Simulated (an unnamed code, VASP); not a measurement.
# TiO2 (amorphous TiO2 at 3.66 g/cm^3): VASP beside the unnamed code, part 2 of 2

Aim: how closely do two programs agree when they are given the same cell, functional and k mesh? Of the first pair: The structure shown is the start of the unnamed-code relaxation below; VASP solves that cell, so the two are compared at the walk's first step.

VASP 6.6.1 and the unnamed code.

So far: Set-up; the unnamed code: relaxation, PBE.

## 3. VASP: single point, PBE, start cell, pair 1

Level of this step: PBE, no spin polarisation; plane waves and PAW (Ti_sv, O) (VASP).

The same cell, functional and mesh now go to VASP, with its own data sets.

Lines of VASP's logs that name or quote its potential files are left out.

INCAR reads:

```
SYSTEM = TiO2
PREC = Accurate
ENCUT = 520
EDIFF = 1E-06
NELM = 120
ISMEAR = 0
SIGMA = 0.01
LREAL = Auto
ALGO = Normal
GGA = PE
NBANDS = 400
LASPH = .TRUE.
LORBIT = 11
LWAVE = .FALSE.
LCHARG = .FALSE.
ISIF = 2
GGA_COMPAT = .FALSE.
EFERMI = MIDGAP
NCORE = 2
```

POSCAR reads:

```
TiO2
1.0
   10.0520000000      0.0000000000      0.0000000000
    0.0000000000     10.0520000000      0.0000000000
    0.0000000000      0.0000000000     10.0520000000
Ti O
28 56
Direct
    0.9026561878      0.5146040589      0.3698766415
    0.6275666534      0.0070035814      0.5596896140
    0.5495821727      0.8716872264      0.1169916435
    0.6421309192      0.5345403900      0.0573816156
    0.5132311978      0.1463489853      0.9144647831
    0.3609430959      0.6135992837      0.6071229606
    0.9701153999      0.1818742539      0.5309988062
    0.6046159968      0.3395941106      0.6543076005
    0.2978412256      0.0510346200      0.4902805412
    0.3427676084      0.7818842021      0.3095602865
    0.2197871070      0.3524273776      0.6557699960
    0.0842319936      0.8273179467      0.5853362515
    0.6175189017      0.7715479507      0.7826402706
    0.8807302029      0.7808794270      0.0920413848
    0.2841922006      0.9377238361      0.7998308794
    0.3578989256      0.4257759650      0.9131416634
    0.8765618782      0.9793871866      0.8003382411
    0.2172602467      0.4765519300      0.3253680860
    0.0335953044      0.5230600875      0.9828193394
    0.1106545961      0.0156287306      0.2480700358
    0.7340429765      0.1738758456      0.3155988858
    0.8680660565      0.5392359729      0.6981197772
    0.1075606844      0.1931356944      0.9593613211
    0.8150815758      0.8364007163      0.3555411858
    0.8180461600      0.2338937525      0.9967568643
    0.4110724234      0.2183446080      0.2064365300
    0.2289494628      0.7330083565      0.0533525667
    0.5918225229      0.5820632710      0.4025567051
    0.4986072423      0.2938718663      0.7928372463
    0.6913649025      0.1436729009      0.8972144847
    0.4411062475      0.0175089534      0.8150915241
    0.0793473936      0.0959411062      0.4178173498
    0.9455531238      0.1329586152      0.9006366892
    0.4205232789      0.6590827696      0.4287803422
    0.2215380024      0.5232192598      0.0043175487
    0.3186032630      0.1129526462      0.3168324712
    0.9554914445      0.9175189017      0.2223935535
    0.2034122563      0.3073816156      0.8499602069
    0.6931854357      0.9179964186      0.7028849980
    0.2045861520      0.7016514127      0.6038300836
    0.2050039793      0.8916633506      0.1519299642
    0.7197672105      0.8369976124      0.1832769598
    0.1216971747      0.1545961003      0.1326900119
    0.2233585356      0.6438619180      0.2635992837
    0.3994627935      0.7481197772      0.1179566255
    0.5713489853      0.2250795862      0.2821229606
    0.4716175885      0.7261539992      0.6949064863
    0.6267608436      0.1856148030      0.5728312774
    0.2598487863      0.7889275766      0.8873557501
    0.4858834063      0.8864504576      0.2883008357
    0.8933545563      0.0798249105      0.6480700358
    0.6882411460      0.7329586152      0.4457620374
    0.1953939515      0.0523079984      0.8979904497
    0.8887883008      0.6687325905      0.2765917230
    0.2993931556      0.2096000796      0.5825507362
    0.7322821329      0.0070632710      0.4061878233
    0.5821130123      0.5724731397      0.2195582969
    0.7342916832      0.4713290887      0.3897831277
    0.9358137684      0.5605153203      0.5377735774
    0.0463191405      0.4424990052      0.2995224831
    0.9788201353      0.3546159968      0.0076303223
    0.2473637087      0.4610226821      0.5007361719
    0.5893752487      0.8070334262      0.9509749304
    0.8088539594      0.1599980103      0.1582073219
    0.9492140867      0.8433943494      0.4754775169
    0.8549741345      0.8879426980      0.9520891365
    0.7661062475      0.3914245921      0.7069040987
    0.2043274970      0.9665041783      0.6408575408
    0.5354357342      0.4783824115      0.5615698368
    0.3231496220      0.4872960605      0.7375945086
    0.0532829288      0.3058993235      0.6192996419
    0.3350079586      0.3746916037      0.2526561878
    0.0444886590      0.6940210903      0.0461599682
    0.5059291683      0.0461898130      0.0740847593
    0.2287902905      0.8843414246      0.4063370474
    0.7387883008      0.6501691206      0.7454536411
    0.4037306009      0.2689912455      0.0241941902
    0.4567648229      0.9824015121      0.5386589733
    0.8598487863      0.2473239156      0.4140171110
    0.8008058098      0.6157481098      0.0307699960
    0.7055710306      0.3698965380      0.0350577000
    0.9975527258      0.5365996817      0.8137684043
    0.5034818942      0.5238261043      0.9483784322
    0.9905192996      0.8510843613      0.7354456825
```

KPOINTS reads:

```
Automatic mesh
0
Gamma
1 1 1
0 0 0
```

PAW data sets: Ti_sv and O (PBE family, release 64).

Command:

```sh
mpirun -np 8 vasp_gam
```

Numbers of over 12 decimals in the logs are rounded to 6 here.

What it wrote:

```text
[banner, memory and clock lines left out]
running    8 mpi-ranks, on    1 nodes
[...]
LDA part: xc-table for (Slater+PW92), standard interpolation
 POSCAR, INCAR and KPOINTS ok, starting setup
[...]
entering main loop
       N       E                     dE             d eps       ncg     rms          rms(c)
DAV:   1     0.138896833592E+05    0.13890E+05   -0.36725E+05   808   0.214E+03
DAV:   2     0.267711591705E+04   -0.11213E+05   -0.10779E+05   800   0.675E+02
DAV:   3    -0.523518719038E+03   -0.32006E+04   -0.30121E+04  1008   0.302E+02
DAV:   4    -0.936104090907E+03   -0.41259E+03   -0.41130E+03  1120   0.117E+02
[...]
DAV:  18    -0.739698121369E+03   -0.58836E-05   -0.26486E-05  1144   0.132E-02    0.816E-03
DAV:  19    -0.739698124887E+03   -0.35185E-05   -0.79133E-06   920   0.723E-03    0.499E-03
DAV:  20    -0.739698125451E+03   -0.56384E-06   -0.15031E-06   536   0.407E-03
   1 F= -.73969813E+03 E0= -.73969813E+03  d E =0.000000E+00
```

From OUTCAR (step 3):

```text
  FREE ENERGIE OF THE ION-ELECTRON SYSTEM (eV)
  ---------------------------------------------------
  free  energy   TOTEN  =      -739.6981254513 eV

  energy  without entropy=     -739.6981254513  energy(sigma->0) =     -739.69812545
```

This run has no spin polarisation, so a moment on Ti, if there is one, isn't seen.

## 4. Side by side

Known differences besides the potentials themselves: fixed occupations in the unnamed code, narrow Gaussian smearing in VASP; the cutoff is 420 eV in the unnamed code and 520 eV in VASP (PREC = Accurate, projectors in real space). Total energies have different zeros and are not compared.

Forces on 10 of the 84 atoms, those with the largest forces and the largest differences (eV/Å; atoms numbered as in POSCAR):

```tsv
atom	unnamed code x, y, z	VASP x, y, z
Ti11	0.193, -1.740, -0.718	0.206, -1.699, -0.676
Ti17	-0.104, -0.176, -0.869	-0.166, -0.122, -0.874
Ti19	0.080, -0.861, 0.234	0.084, -0.864, 0.317
O50	0.426, 0.439, 0.712	0.480, 0.505, 0.766
O58	-0.787, -1.859, -0.065	-0.821, -1.911, -0.060
O60	0.277, -1.940, -1.313	0.272, -1.983, -1.354
O71	-0.396, 1.685, 1.022	-0.420, 1.722, 1.046
O72	1.517, -1.127, -1.090	1.558, -1.131, -1.114
O79	-0.616, 2.062, -0.499	-0.609, 2.128, -0.509
O83	-1.510, 0.380, -1.383	-1.507, 0.418, -1.414
```

The forces differ by 29 meV/Å r.m.s., which is 4.1 % of the r.m.s. force of 0.715 eV/Å (both taken over all components).

## 5. The unnamed code: relaxation, PBE

This run makes the geometry at which the two programs are then compared. The cell compared in this pair holds 1067.11 Å³, against 1015.68 Å³ for the pair before.

The structure compared here is the end of the unnamed-code relaxation.

This is the run of step 2 again, met here at its other cell.

## 6. VASP: single point, PBE, relaxed cell, pair 2

The same cell, functional and mesh now go to VASP, with its own data sets.

Edit INCAR of step 3 so:

```diff
@@ -2,3 +2,3 @@
 PREC = Accurate
-ENCUT = 520
+ENCUT = 600
 EDIFF = 1E-06
```

POSCAR reads:

```
TiO2
1.0
   10.2655140000      0.1477610000      0.1602080000
    0.1477610000     10.0945380000     -0.0142610000
    0.1602080000     -0.0142610000     10.3024330000
Ti O
28 56
Direct
    0.8943500000      0.4813600000      0.3719300000
    0.6698700000      0.0460100000      0.5617600000
    0.5492900000      0.8673200000      0.1316200000
    0.6335000000      0.5716000000      0.0370700000
    0.5183500000      0.1356600000      0.9201900000
    0.3570100000      0.6138200000      0.6062600000
    0.9663200000      0.1789500000      0.5328200000
    0.5917600000      0.3551900000      0.6601100000
    0.3344100000      0.0456300000      0.4918100000
    0.3356800000      0.7790800000      0.2955700000
    0.2254900000      0.3393800000      0.6546300000
    0.1059700000      0.8551400000      0.5635600000
    0.6016200000      0.7911000000      0.7835300000
    0.8780000000      0.7935900000      0.0782300000
    0.2997500000      0.9278100000      0.8075900000
    0.3470900000      0.4172600000      0.9151300000
    0.8712400000      0.9977600000      0.7923600000
    0.2211700000      0.4744500000      0.3347600000
    0.0027000000      0.5348900000      0.9795600000
    0.1091500000      0.0008500000      0.2541500000
    0.7207000000      0.2263400000      0.3358500000
    0.8476700000      0.5366000000      0.7024400000
    0.1039000000      0.1878500000      0.9592200000
    0.8365900000      0.8056700000      0.3537600000
    0.8096000000      0.2558600000      0.0106300000
    0.4045200000      0.1996900000      0.2034200000
    0.2337800000      0.7073400000      0.0521800000
    0.5921100000      0.5852200000      0.3906000000
    0.4941700000      0.2764600000      0.7899300000
    0.6931900000      0.1409500000      0.9183300000
    0.4706600000      0.9797300000      0.8338000000
    0.0648800000      0.0568300000      0.4414500000
    0.9462200000      0.1389100000      0.8954000000
    0.4112200000      0.6502600000      0.4213900000
    0.2094200000      0.5219300000      0.9973100000
    0.3055800000      0.0971800000      0.3135600000
    0.9543300000      0.9042500000      0.2262300000
    0.2035100000      0.3006600000      0.8458100000
    0.7039000000      0.9280400000      0.7107100000
    0.1969000000      0.7076100000      0.6096300000
    0.2068100000      0.8736300000      0.1706300000
    0.7254800000      0.8366300000      0.1814400000
    0.1062800000      0.1342900000      0.1331000000
    0.2300200000      0.6309300000      0.2473000000
    0.4025800000      0.7521900000      0.1111800000
    0.5524200000      0.2234700000      0.2857800000
    0.4552400000      0.7368100000      0.6991600000
    0.6323400000      0.2272700000      0.5385300000
    0.2586600000      0.7767100000      0.8921200000
    0.4866000000      0.8743700000      0.2969600000
    0.8382500000      0.1136000000      0.6436500000
    0.6841400000      0.7223100000      0.4344700000
    0.2075800000      0.0459500000      0.9025200000
    0.8882500000      0.6453100000      0.2846800000
    0.3192900000      0.2104900000      0.5723700000
    0.7468200000      0.0344200000      0.4033600000
    0.5886900000      0.5942400000      0.2042200000
    0.7127900000      0.4318900000      0.3564200000
    0.9075400000      0.5381000000      0.5355200000
    0.0565500000      0.4286000000      0.3069400000
    0.9749200000      0.3568100000      0.0142500000
    0.2462500000      0.4655800000      0.5145800000
    0.6048600000      0.7574300000      0.9610900000
    0.7981100000      0.1978600000      0.1760600000
    0.9533400000      0.8146300000      0.4809100000
    0.8525700000      0.8889900000      0.9381400000
    0.7516400000      0.3895800000      0.7243800000
    0.2454000000      0.9687700000      0.6412300000
    0.5357100000      0.4970900000      0.5628800000
    0.3289600000      0.4839500000      0.7389500000
    0.0589300000      0.2936500000      0.6257900000
    0.3274800000      0.3607900000      0.2472500000
    0.0472200000      0.7078900000      0.0517800000
    0.5015600000      0.0403000000      0.0890500000
    0.2351500000      0.8811300000      0.4169900000
    0.7237000000      0.6628500000      0.7384200000
    0.3987300000      0.2569000000      0.0186900000
    0.4976800000      0.0017800000      0.5337000000
    0.8847800000      0.2784800000      0.4151400000
    0.8303300000      0.6153100000      0.0227100000
    0.7053000000      0.3985300000      0.0178500000
    0.9891000000      0.5444800000      0.8076600000
    0.4842900000      0.5157000000      0.9537200000
    0.0068500000      0.9158700000      0.7155800000
```

KPOINTS is that of step 3.

Command:

```sh
mpirun -np 8 vasp_gam
```

What it wrote:

```text
[... set-up lines as in an earlier step ...]
 entering main loop
       N       E                     dE             d eps       ncg     rms          rms(c)
DAV:   1     0.143129047095E+05    0.14313E+05   -0.39761E+05   808   0.232E+03
DAV:   2     0.282298492602E+04   -0.11490E+05   -0.11076E+05   800   0.708E+02
DAV:   3    -0.486335776750E+03   -0.33093E+04   -0.31335E+04   992   0.309E+02
DAV:   4    -0.944187366120E+03   -0.45785E+03   -0.45579E+03  1080   0.122E+02
[...]
DAV:  18    -0.745716788981E+03   -0.54986E-05   -0.45615E-05  1120   0.166E-02    0.942E-03
DAV:  19    -0.745716798379E+03   -0.93978E-05   -0.16983E-05  1080   0.951E-03    0.804E-03
DAV:  20    -0.745716799158E+03   -0.77898E-06   -0.45277E-06   744   0.609E-03
   1 F= -.74571680E+03 E0= -.74571680E+03  d E =0.000000E+00
```

From OUTCAR (step 6):

```text
  Total        2.8097589      2.3281855      2.7549535      0.0799476      0.0367584     -0.0237508
  in kB        4.2186235      3.4955804      4.1363376      0.1200347      0.0551897     -0.0356599
  external PRESSURE =       3.9501805 kB  Pullay stress =       0.0000000 kB

 POSITION                                       TOTAL-FORCE (eV/Angst)
 -----------------------------------------------------------------------------------
      9.31167      4.98595      3.96820        -0.022751     -0.043894     -0.049533
      6.97336      0.55542      5.89416         0.001655     -0.030845      0.088107
      5.78799      8.83448      1.43164         0.047391     -0.024372     -0.089058
      6.59360      5.86312      0.47525         0.033383      0.039441     -0.071143
      5.48860      1.43289      9.56130        -0.053070      0.008177     -0.002705
      3.85272      6.24034      6.29440         0.022836     -0.025534     -0.019140
[...]
9.21810     10.18936      8.28859        -0.084906      0.053370      0.034685
      2.39416      4.81726      3.47751         0.017118      0.021585      0.038923
      0.26369      5.38590     10.08466         0.042663      0.002637      0.077397
      1.16132      0.02108      2.63584        -0.006953      0.046442      0.093548
      7.48561      2.38650      3.57231         0.005577      0.006587      0.067620
      8.89359      5.53196      7.36499         0.029420      0.011896      0.010497
      1.24802      1.89793      9.89627         0.009679      0.068353      0.013713
[...]
-----------------------------------------------------------------------------------
    total drift:                               -0.005693      0.007330     -0.005455

  FREE ENERGIE OF THE ION-ELECTRON SYSTEM (eV)
  ---------------------------------------------------
  free  energy   TOTEN  =      -745.7167991580 eV

  energy  without entropy=     -745.7167991580  energy(sigma->0) =     -745.71679916

[... 3 further parts left out ...]
[key lines of the parts left out:]
E-fermi :   3.7975
```

The run ends at a pressure of 0.40 GPa, with forces up to 0.12 eV/Å.

## 7. Comparison

What differs besides the data sets and the points named for the pairs above, as far as they apply: the cutoff is 420 eV in the unnamed code and 600 eV in VASP (PREC = Accurate, projectors in real space). Total energies have different zeros and are not compared.

The two programs side by side:

```tsv
quantity	unnamed code	VASP	difference
pressure (GPa)	0.00	0.40	-0.39
gap on the k mesh (eV)	2.630	2.609	+0.020
```

Forces on 7 of the 84 atoms, those with the largest forces and the largest differences (eV/Å; atoms numbered as in POSCAR):

```tsv
atom	unnamed code x, y, z	VASP x, y, z
Ti17	0.004, 0.000, 0.002	-0.085, 0.053, 0.035
Ti20	-0.001, 0.002, 0.000	-0.007, 0.046, 0.094
Ti24	-0.002, 0.000, -0.001	-0.066, 0.096, -0.021
Ti25	0.002, -0.002, -0.001	0.066, -0.045, -0.071
Ti28	0.002, -0.001, 0.002	-0.058, -0.086, -0.002
O50	-0.001, -0.001, 0.000	0.032, 0.050, 0.100
O56	0.000, 0.000, 0.002	0.046, -0.033, -0.090
```

The forces differ by 35 meV/Å r.m.s., where the r.m.s. force is 0.002 eV/Å in the unnamed code and 0.036 eV/Å in VASP: the atoms lie near their places of rest in the unnamed code, so a percentage would say little (all taken over all components). A gap on the mesh is an upper bound, since the band edges may lie between its points.

## 8. Outcome

```
r.m.s. force difference (single point, PBE, start cell, pair 1)   : 4.1 % of the r.m.s. force
r.m.s. force difference (single point, PBE, relaxed cell, pair 2) : 35 meV/Å
```

What this shows: The r.m.s. force difference is 35 meV/Å (single point, PBE, relaxed cell, pair 2), beyond the 12 meV/Å picked in this series as the mark of a large difference. What causes the difference of the single point, PBE, start cell, pair 1 pair stays open here. What causes the difference of the single point, PBE, relaxed cell, pair 2 pair stays open here. How closely two codes agree says nothing of how well the functional describes the real material.

[Lines on the potential files, build, host, timing and source positions are cut from VASP's logs without a mark.]

[Logs are printed without paths, hosts, clocks, repeated set-up lines and the standing remarks that a program may print on its own settings, such as how far it seeks lower states.]

[Hosts, paths, dates, database ids (printed as entryN), source tags and the programs' standing remarks are cut or masked in the printed files.]

[VASP runs that did not converge can be left out without a line of their own.]
